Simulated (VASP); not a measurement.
# Cd4TeSe3 (I-42m) in VASP: single point with PBE

Aim: the single point of Cd4TeSe3 with PBE.

Everything below comes from runs of VASP 6.6.1. Logs are shortened: lines on timing, memory, paths and dates and some standing lists are left out, and cuts for length are marked.

## 1. The cell of the first run

The structure is tetragonal, space group I-42m (No. 121). The conventional cell has a = 6.304 Å, b = 6.304 Å, c = 12.590 Å, α = 90.00°, β = 90.00°, γ = 90.00°. Within 3.5 Å of Cd (site symmetry m) lie 3 Se at 2.69 to 2.70 Å and 1 Te at 2.84 Å. Within 3.7 Å of Te (site symmetry -42m) lie 4 Cd at 2.84 Å. Se (site symmetry -42m) has 4 Cd at 2.69 Å within 3.5 Å. Within 3.6 Å of Se (site symmetry -4) lie 4 Cd at 2.70 Å.

## 2. Single point, PBE

INCAR reads:

```
SYSTEM = Cd4TeSe3
PREC = Accurate ; ENCUT = 500
EDIFF = 1E-6 ; ISMEAR = 0
SIGMA = 0.1 ; LREAL = .FALSE.
LASPH = .TRUE. ; NELM = 120
ALGO = Normal ; ISIF = 2
LWAVE = .FALSE. ; LCHARG = .FALSE.
GGA = PE ; NBANDS = 46
GGA_COMPAT = .FALSE.
```

KPOINTS reads:

```
Automatic mesh
0
G
  4 4 4
  0 0 0
```

POSCAR reads:

```
Cd4TeSe3
1.0
   -3.1518239000      3.1518239000      6.2949839000
    3.1518239000     -3.1518239000      6.2949839000
    3.1518239000      3.1518239000     -6.2949839000
Cd Te Se
4 1 3
Direct
    0.6102740000      0.6102740000      0.4791330000
    0.1311410000      0.1311410000      0.5208670000
    0.8688590000      0.3897260000      0.0000000000
    0.3897260000      0.8688590000      0.0000000000
    0.0000000000      0.0000000000      0.0000000000
    0.5000000000      0.5000000000      0.0000000000
    0.7500000000      0.2500000000      0.5000000000
    0.2500000000      0.7500000000      0.5000000000
```

Potentials or basis: VASP PAW PBE potentials, release 64 (Cd, Te, Se).

Launch:

```console
> cat potpaw_PBE.64/Cd/POTCAR potpaw_PBE.64/Te/POTCAR potpaw_PBE.64/Se/POTCAR > POTCAR
> mpirun -np 1 vasp_std > vasp.out
```

OUTCAR:

```text
SYSTEM = Cd4TeSe3
   PREC = Accurate
   ENCUT = 500
   EDIFF = 1E-6
   ISMEAR = 0
   LREAL = .FALSE.
   LASPH = .TRUE.
   NELM = 120
   ISIF = 2
   GGA = PE

 ion  position               nearest neighbor table
   1  0.610  0.610  0.479-   6 2.69   7 2.70   8 2.70   5 2.84
   2  0.131  0.131  0.521-   6 2.69   7 2.70   8 2.70   5 2.84
   3  0.869  0.390  0.000-   6 2.69   7 2.70   8 2.70   5 2.84
   4  0.390  0.869  0.000-   6 2.69   8 2.70   7 2.70   5 2.84
   5  0.000  0.000  0.000-   1 2.84   3 2.84   4 2.84   2 2.84
   6  0.500  0.500  0.000-   3 2.69   4 2.69   1 2.69   2 2.69
   7  0.750  0.250  0.500-   2 2.70   3 2.70   1 2.70   4 2.70
   8  0.250  0.750  0.500-   2 2.70   4 2.70   1 2.70   3 2.70

  LATTYP: Found a body centered tetragonal cell.
 ALAT       =     6.3036478000
 C/A-ratio  =     1.9972511472

  Lattice vectors:

 A1 = (  -3.1518239000,   3.1518239000,   6.2949839000)
 A2 = (   3.1518239000,  -3.1518239000,   6.2949839000)
 A3 = (   3.1518239000,   3.1518239000,  -6.2949839000)

Analysis of symmetry for initial positions (statically):
=====================================================================
 Subroutine PRICEL returns:
 Original cell was already a primitive cell.

 Routine SETGRP: Setting up the symmetry group for a
 body centered tetragonal supercell.

 Subroutine GETGRP returns: Found  8 space group operations
 (whereof  8 operations were pure point group operations)
 out of a pool of 16 trial point group operations.

The static configuration has the point symmetry D_2d.

Analysis of symmetry for dynamics (positions and initial velocities):
=====================================================================
 Subroutine PRICEL returns:
 Original cell was already a primitive cell.

 Routine SETGRP: Setting up the symmetry group for a
 body centered tetragonal supercell.

 Subroutine GETGRP returns: Found  8 space group operations
 (whereof  8 operations were pure point group operations)
 out of a pool of 16 trial point group operations.

The dynamic configuration has the point symmetry D_2d.

 Subroutine INISYM returns: Found  8 space group operations
 (whereof  8 operations are pure point group operations),
 and found     1 'primitive' translations

----------------------------------------------------------------------------------------

                                     Primitive cell

  volume of cell :     250.1373

  direct lattice vectors                    reciprocal lattice vectors
    -3.151823900  3.151823900  6.294983900     0.000000000  0.158638305  0.079428321
     3.151823900 -3.151823900  6.294983900     0.158638305  0.000000000  0.079428321
     3.151823900  3.151823900 -6.294983900     0.158638305  0.158638305  0.000000000

  length of vectors
     7.713287891  7.713287891  7.713287891     0.177411865  0.177411865  0.224348442

  position of ions in fractional coordinates (direct lattice)
     0.610274000  0.610274000  0.479133000
     0.131141000  0.131141000  0.520867000
     0.868859000  0.389726000  0.000000000
     0.389726000  0.868859000  0.000000000
     0.000000000  0.000000000  0.000000000
     0.500000000  0.500000000  0.000000000
     0.750000000  0.250000000  0.500000000
     0.250000000  0.750000000  0.500000000

  ion indices of the primitive-cell ions
   primitive index   ion index
                 1           1
                 2           2
                 3           3
                 4           4
                 5           5
                 6           6
                 7           7
                 8           8

----------------------------------------------------------------------------------------

 KPOINTS: Automatic mesh

Automatic generation of k-mesh.
 Grid dimensions read from file:
 generate k-points for:    4    4    4

 Generating k-lattice:

  Cartesian coordinates                     Fractional coordinates (reciprocal lattice)
     0.000000000  0.039659576  0.019857080     0.250000000  0.000000000 -0.000000000
     0.039659576  0.000000000  0.019857080     0.000000000  0.250000000 -0.000000000
     0.039659576  0.039659576  0.000000000     0.000000000  0.000000000  0.250000000

  Length of vectors
     0.044352966  0.044352966  0.056087110

  Shift w.r.t. Gamma in fractional coordinates (k-lattice)
     0.000000000  0.000000000  0.000000000

 Subroutine IBZKPT returns following result:
 ===========================================

 Found     13 irreducible k-points:

 Following reciprocal coordinates:
            Coordinates               Weight
  0.000000  0.000000  0.000000      1.000000
  0.250000 -0.000000  0.000000      8.000000
  0.500000 -0.000000  0.000000      4.000000
  0.250000  0.250000  0.000000      8.000000
  0.500000  0.250000  0.000000     16.000000
 -0.250000  0.250000  0.000000      4.000000
  0.500000  0.500000  0.000000      2.000000
  0.250000  0.250000  0.250000      2.000000
 -0.250000  0.250000  0.250000      4.000000
  0.500000  0.500000  0.250000      4.000000
 -0.250000  0.500000  0.250000      8.000000
 -0.250000 -0.250000  0.250000      2.000000
  0.500000  0.500000  0.500000      1.000000
   k-points           NKPTS =     13   k-points in BZ     NKDIM =     13   number of bands    NBANDS=     46
   number of dos      NEDOS =    301   number of ions     NIONS =      8
   total plane-waves  NPLWV = 175616
   dimension x,y,z NGX =    56 NGY =   56 NGZ =   56
   dimension x,y,z NGXF=   112 NGYF=  112 NGZF=  112
   ions per type =               4   1   3
   NGX,Y,Z   is equivalent  to a cutoff of  12.07, 12.07, 12.07 a.u.
   NGXF,Y,Z  is equivalent  to a cutoff of  24.14, 24.14, 24.14 a.u.
 SYSTEM =  Cd4TeSe3
   PREC   = accura    normal or accurate (medium, high low for compatibility)
   ISTART =      0    job   : 0-new  1-cont  2-samecut
   ICHARG =      2    charge: 1-file 2-atom 10-const
   ISPIN  =      1    spin polarized calculation?
   LNONCOLLINEAR =      F non collinear calculations
   LSORBIT =      F    spin-orbit coupling
   LASPH  =      T    aspherical Exc in radial PAW
   ENCUT  =  500.0 eV  36.75 Ry    6.06 a.u.  14.06 14.06 14.06*2*pi/ulx,y,z
   NELM   =    120;   NELMIN=  2; NELMDL= -5     # of ELM steps
   EDIFF  = 0.1E-05   stopping-criterion for ELM
   LREAL  =      F    real-space projection
   EDIFFG = 0.1E-04   stopping-criterion for IOM
   NSW    =      0    number of steps for IOM
   IBRION =     -1    ionic relax: 0-MD 1-quasi-New 2-CG
   NFREE  =      0    steps in history (QN), initial steepest desc. (CG)
   ISIF   =      2    stress and relaxation
   ISYM   =      2    0-nonsym 1-usesym 2-fastsym
   POTIM  = 0.5000    time-step for ionic-motion
   TEBEG  =    0.0;   TEEND  =   0.0 temperature during run
   PSTRESS=    0.0 pullay stress
   NELECT =      72.0000    total number of electrons
   NUPDOWN=      -1.0000    fix difference up-down
   EMIN   =  10.00;   EMAX   =-10.00  energy-range for DOS
   EFERMI =   0.00;   METHOD = LEGACY
   ISMEAR =     0;   SIGMA  =   0.10  broadening in eV -4-tet -1-fermi 0-gaus
   EFERMI_NEDOS =   21; number of points for ismear=-14 and -15
   IALGO  =     38    algorithm
   IMIX   =      4    mixing-type and parameters
     AMIX     =   0.40;   BMIX     =  1.00
     AMIX_MAG =   1.60;   BMIX_MAG =  1.00
  volume/ion in A,a.u.               =      31.27       211.00
  Fermi-wavevector in a.u.,A,eV,Ry     =   1.080918  2.042639 15.896831  1.168384
  Thomas-Fermi vector in A             =   2.216921
   LORBIT       =      0    0 simple, 1 ext, 2 COOP (PROOUT), +10 PAW based schemes
   GGA     = PE    functional components
   LHFCALC =     F    Hartree Fock is set to
   AEXX    =    0.0000 exact exchange contribution
   IVDW    =     0    specifies the selected vdW correction
   LEPSILON=     F    determine dielectric tensor
   LRPA    =     F    only Hartree local field effects (RPA)
 non-spin polarized calculation
 Gauss-broadening in eV      SIGMA  =   0.10
  energy-cutoff  :      500.00
  volume of cell :      250.14
 maximum number of plane-waves:      6411
   NGX = 29   NGY = 29   NGZ = 29

 number of electron      71.9999991 magnetization

 Free energy of the ion-electron system (eV)
  ---------------------------------------------------
  ext. energy  EPLUGINS =         0.00000000
  ---------------------------------------------------
  free energy    TOTEN  =       -21.24829624 eV

  energy without entropy =      -21.24828414  energy(sigma->0) =      -21.24829019

 E-fermi :   1.1582     XC(G=0):  -8.5596

 val. band max:        0.9142010353   @ k =   0.0000   0.0000   0.0000
 cond. band min:       1.3823389770   @ k =   0.0000   0.0000   0.0000
 fundamental gap:      0.4681379416
 Fermi energy:         1.1582252525

 k-point     1 :       0.0000    0.0000    0.0000
  band No.  band energies     occupation
      1     -11.3643      2.00000
      2     -11.0557      2.00000
      3     -11.0369      2.00000
      4      -9.3867      2.00000
      5      -6.9567      2.00000
      6      -6.9566      2.00000
[... 38 lines left out ...]
     45       6.4881      0.00000
     46       6.5354      0.00000

 k-point     2 :       0.2500   -0.0000    0.0000
  band No.  band energies     occupation
      1     -11.3098      2.00000
      2     -11.0764      2.00000
      3     -11.0617      2.00000
      4      -9.3914      2.00000
      5      -6.9368      2.00000
      6      -6.9268      2.00000
[... 38 lines left out ...]
     45       6.8175      0.00000
     46       6.9711      0.00000

 k-point     3 :       0.5000   -0.0000    0.0000
  band No.  band energies     occupation
      1     -11.2221      2.00000
      2     -11.1380      2.00000
      3     -11.0782      2.00000
      4      -9.3961      2.00000
      5      -6.9004      2.00000
      6      -6.8753      2.00000
[... 479 lines left out ...]
     45       6.9516      0.00000
     46       6.9516      0.00000

 k-point    13 :       0.5000    0.5000    0.5000
  band No.  band energies     occupation
      1     -11.2335      2.00000
      2     -11.1734      2.00000
      3     -11.0366      2.00000
      4      -9.3935      2.00000
      5      -6.8735      2.00000
      6      -6.8735      2.00000
[... 38 lines left out ...]
     45       7.9547      0.00000
     46       7.9548      0.00000

------------------------ aborting loop because EDIFF is reached ----------------------------------------

  FORCE on cell =-STRESS in cart. coord.  units (eV):
  Direction    XX          YY          ZZ          XY          YZ          ZX
  --------------------------------------------------------------------------------------
  -------------------------------------------------------------------------------------
  Total        0.3053132      0.3053132      0.2991326      0.0000000      0.0000000      0.0000000
  in kB        1.9555890      1.9555890      1.9160014      0.0000000      0.0000000      0.0000000
  external PRESSURE =       1.9423931 kB  Pullay stress =       0.0000000 kB

 VOLUME and BASIS-vectors are now :
 -----------------------------------------------------------------------------
  energy-cutoff  :      500.00
  volume of cell :      250.14
      direct lattice vectors                 reciprocal lattice vectors
    -3.151823900  3.151823900  6.294983900     0.000000000  0.158638305  0.079428321
     3.151823900 -3.151823900  6.294983900     0.158638305  0.000000000  0.079428321
     3.151823900  3.151823900 -6.294983900     0.158638305  0.158638305  0.000000000

 POSITION                                       TOTAL-FORCE (eV/Angst)
 -----------------------------------------------------------------------------------
      1.51014      1.51014      4.66720         0.005461      0.005461      0.005686
      1.64168      1.64168     -1.62779        -0.005461     -0.005461      0.005686
     -1.51014      1.51014      7.92277        -0.005461      0.005461     -0.005686
      1.51014     -1.51014      7.92277         0.005461     -0.005461     -0.005686
      0.00000      0.00000      0.00000         0.000000     -0.000000      0.000000
      0.00000      0.00000      6.29498         0.000000     -0.000000      0.000000
      0.00000      3.15182      3.14749         0.000000     -0.000000      0.000000
      3.15182      0.00000      3.14749         0.000000     -0.000000      0.000000
 -----------------------------------------------------------------------------------
    total drift:                               -0.000003     -0.000003     -0.000004

  FREE ENERGIE OF THE ION-ELECTRON SYSTEM (eV)
  ---------------------------------------------------
  free  energy   TOTEN  =       -21.2482962408 eV

  energy  without entropy=      -21.2482841430  energy(sigma->0) =      -21.24829019
```

Wall time 4.5 min (1 thread of Intel Xeon 8481C, shared host); peak memory 0.48 GiB.

Results:

```yaml
Free_energy: -21.2483 eV
Pressure: 0.2 GPa
Largest_force: 0.010 eV/Å
Band_gap_on_the_k_mesh: 0.47 eV
```

Forces on the atoms (eV/Å):
```
Cd   0.005  0.005  0.006
Cd  -0.005 -0.005  0.006
Cd  -0.005  0.005 -0.006
Cd   0.005 -0.005 -0.006
Te   0.000  0.000  0.000
Se   0.000  0.000  0.000
Se   0.000  0.000  0.000
Se   0.000  0.000  0.000
```

Levels at points of the mesh, in eV from the valence-band top:
| k point | band 33 | band 34 | band 35 | band 36 | band 37 | band 38 | band 39 | band 40 |
| --- | --- | --- | --- | --- | --- | --- | --- | --- |
| (0.00, 0.00, 0.00) | -1.67 | 0.00 | 0.00 | 0.00 | 0.47 | 3.09 | 3.36 | 4.56 |
| (0.50, 0.00, 0.00) | -1.20 | -1.17 | -0.84 | -0.56 | 3.11 | 3.20 | 3.93 | 4.05 |
| (0.50, 0.50, 0.00) | -0.82 | -0.64 | -0.51 | -0.43 | 1.96 | 2.27 | 3.30 | 3.61 |
| (0.50, 0.50, 0.50) | -1.13 | -1.13 | -0.74 | -0.74 | 2.81 | 3.03 | 3.12 | 3.33 |

Caveat: semilocal functionals underestimate gaps, and a narrow one can read as zero; spin-orbit coupling is left out, which moves the levels of the heavy elements.
